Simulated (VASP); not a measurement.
OSZICAR of a VASP run on MnSb (NiAs type):

OSZICAR:
```
       N       E                     dE             d eps       ncg     rms          rms(c)
DAV:   1     0.326224391338E+03    0.32622E+03   -0.19101E+04  5416   0.145E+03
DAV:   2    -0.109431016140E+01   -0.32732E+03   -0.31703E+03  4922   0.399E+02
DAV:   3    -0.185438678629E+02   -0.17450E+02   -0.16763E+02  6013   0.992E+01
DAV:   4    -0.189411563895E+02   -0.39729E+00   -0.39553E+00  5220   0.144E+01
DAV:   5    -0.189488846747E+02   -0.77283E-02   -0.77259E-02  5622   0.239E+00    0.149E+01
DAV:   6    -0.203255139645E+02   -0.13766E+01   -0.32203E+01  5170   0.566E+01    0.187E+01
DAV:   7    -0.171530891770E+02    0.31724E+01   -0.13414E+01  5023   0.397E+01    0.559E+00
DAV:   8    -0.172044636800E+02   -0.51375E-01   -0.69054E-01  4960   0.450E+00    0.247E+00
DAV:   9    -0.171871415075E+02    0.17322E-01   -0.16120E-01  5152   0.353E+00    0.101E+00
DAV:  10    -0.171904654754E+02   -0.33240E-02   -0.12331E-02  5219   0.857E-01    0.669E-01
DAV:  11    -0.171908251722E+02   -0.35970E-03   -0.16163E-03  5351   0.307E-01    0.362E-01
DAV:  12    -0.171907246725E+02    0.10050E-03   -0.71544E-04  5289   0.190E-01    0.148E-01
DAV:  13    -0.171907550655E+02   -0.30393E-04   -0.10549E-04  5607   0.840E-02    0.697E-02
DAV:  14    -0.171907650736E+02   -0.10008E-04   -0.26787E-05  5448   0.334E-02    0.261E-02
DAV:  15    -0.171907622100E+02    0.28636E-05   -0.36360E-06  5241   0.143E-02    0.154E-02
DAV:  16    -0.171907614427E+02    0.76736E-06   -0.64703E-07  5090   0.596E-03    0.426E-03
DAV:  17    -0.171907622292E+02   -0.78657E-06   -0.27542E-07  3149   0.409E-03    0.174E-03
DAV:  18    -0.171907620254E+02    0.20385E-06   -0.37402E-08  2435   0.171E-03    0.598E-04
DAV:  19    -0.171907621505E+02   -0.12507E-06   -0.11814E-08  2429   0.753E-04    0.245E-04
DAV:  20    -0.171907621517E+02   -0.11860E-08   -0.19315E-09  2427   0.369E-04
   1 F= -.17190762E+02 E0= -.17190008E+02  d E =-.171908E+02  mag=     5.9309
       N       E                     dE             d eps       ncg     rms          rms(c)
DAV:   1    -0.171917193142E+02   -0.95716E-03   -0.23967E-02  4908   0.120E+00    0.214E-01
DAV:   2    -0.171911387259E+02    0.58059E-03   -0.13273E-03  5494   0.351E-01    0.120E-01
DAV:   3    -0.171910377687E+02    0.10096E-03   -0.75739E-04  5190   0.304E-01    0.103E-01
DAV:   4    -0.171909464477E+02    0.91321E-04   -0.25435E-04  5280   0.153E-01    0.259E-02
DAV:   5    -0.171909475784E+02   -0.11307E-05   -0.12707E-05  4926   0.252E-02    0.106E-02
DAV:   6    -0.171909457450E+02    0.18335E-05   -0.15744E-06  5380   0.109E-02    0.449E-03
DAV:   7    -0.171909454541E+02    0.29084E-06   -0.25440E-07  4025   0.458E-03    0.215E-03
DAV:   8    -0.171909454729E+02   -0.18763E-07   -0.30884E-08  2422   0.175E-03
   2 F= -.17190945E+02 E0= -.17190164E+02  d E =-.183321E-03  mag=     5.9302
       N       E                     dE             d eps       ncg     rms          rms(c)
DAV:   1    -0.171918535007E+02   -0.90805E-03   -0.25169E-02  4907   0.123E+00    0.219E-01
DAV:   2    -0.171912439724E+02    0.60953E-03   -0.13755E-03  5492   0.358E-01    0.123E-01
DAV:   3    -0.171911388195E+02    0.10515E-03   -0.78727E-04  5188   0.310E-01    0.105E-01
DAV:   4    -0.171910435431E+02    0.95276E-04   -0.26541E-04  5263   0.157E-01    0.264E-02
DAV:   5    -0.171910446989E+02   -0.11558E-05   -0.13259E-05  4918   0.257E-02    0.108E-02
DAV:   6    -0.171910427945E+02    0.19044E-05   -0.16497E-06  5378   0.111E-02    0.458E-03
DAV:   7    -0.171910424968E+02    0.29772E-06   -0.26607E-07  4065   0.470E-03    0.220E-03
DAV:   8    -0.171910425151E+02   -0.18301E-07   -0.32076E-08  2417   0.179E-03
   3 F= -.17191043E+02 E0= -.17190236E+02  d E =-.280363E-03  mag=     5.9291
```

Q: Which electronic solver shows in the log?

A: It is blocked Davidson (ALGO = Normal, or the opening steps of other solvers). The INCAR had ALGO = Normal.

Q: How was spin treated?

A: Collinear spin (ISPIN = 2): the summary line carries one mag value, 5.93 μB in the cell.

Q: Can the final energy be trusted as converged?

A: Self-consistency was reached. It stopped with EDIFF = 1E-7, NELM = 100, NSW = 30 and EDIFFG = -0.01 after 3 ionic steps (rev-vdW-DF2, plane waves, VASP's PBE PAW potentials (set 64)).

The compound is MnSb in the NiAs type structure. This run relaxes it. Symmetry was kept, so distortions that lower it aren't found.
